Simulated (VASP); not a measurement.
Computed with PBE GGA, VASP's PBE PAW potentials (set 64) (plane waves; VASP).

Input for VASP

### INCAR
```
ALGO  =  Normal
EDIFF  =  1E-6
ENCUT  =  400
GGA  =  PE
ISIF  =  2
ISMEAR  =  0
LASPH  =  .TRUE.
LCHARG  =  .FALSE.
LMAXMIX  =  4
LREAL  =  .FALSE.
LWAVE  =  .FALSE.
NELM  =  100
PREC  =  Accurate
SIGMA  =  0.05
SYSTEM  =  NaI
```

**POSCAR**
```
NaI
1
    0.0000000000     3.2064520000     3.2915840000
    3.1936980000     0.0000000000     3.2915840000
    3.1936980000     3.2064520000     0.0000000000
Na I
1 1
Direct
  0.0000000000   0.0000000000   0.0000000000
  0.4867620000   0.5132380000   0.5132380000
```

File KPOINTS:
```
Automatic mesh
0
gamma
7 7 7
```

POTCAR, in this order: Na_pv I (PBE.64 set). Program: vasp_std.

Unless said otherwise, spin-orbit coupling is left out, though it shifts the bands of the heavy elements here.

**Question.** Estimate the energy per atom (σ→0), band gap (on the k-mesh).

**Answer.** 
| Item | Result |
|---|---|
| energy per atom (σ→0) | -2.688 eV/atom |
| band gap (on the k-mesh) | 3.64 eV |

OSZICAR:
```
...
DAV:   5    -0.544441742756E+01   -0.39746E-02   -0.39745E-02  1722   0.182E+00    0.165E+00
DAV:   6    -0.538339913949E+01    0.61018E-01   -0.85962E-02  1603   0.194E+00    0.114E+00
DAV:   7    -0.537459405041E+01    0.88051E-02   -0.72977E-02  1624   0.166E+00    0.592E-01
DAV:   8    -0.537665155273E+01   -0.20575E-02   -0.50828E-03  1489   0.688E-01    0.149E-01
DAV:   9    -0.537661970160E+01    0.31851E-04   -0.13619E-04  1591   0.129E-01    0.414E-02
DAV:  10    -0.537663688182E+01   -0.17180E-04   -0.41132E-05  1600   0.785E-02    0.673E-03
DAV:  11    -0.537663737033E+01   -0.48851E-06   -0.44760E-06  1558   0.246E-02
   1 F= -.53766374E+01 E0= -.53766374E+01  d E =-.137347E-18
```

The compound is NaI in a distorted rock salt structure: the cell is strained from cubic to face-centred orthorhombic, and the atoms are displaced from their ideal sites. Nothing was relaxed at this level.
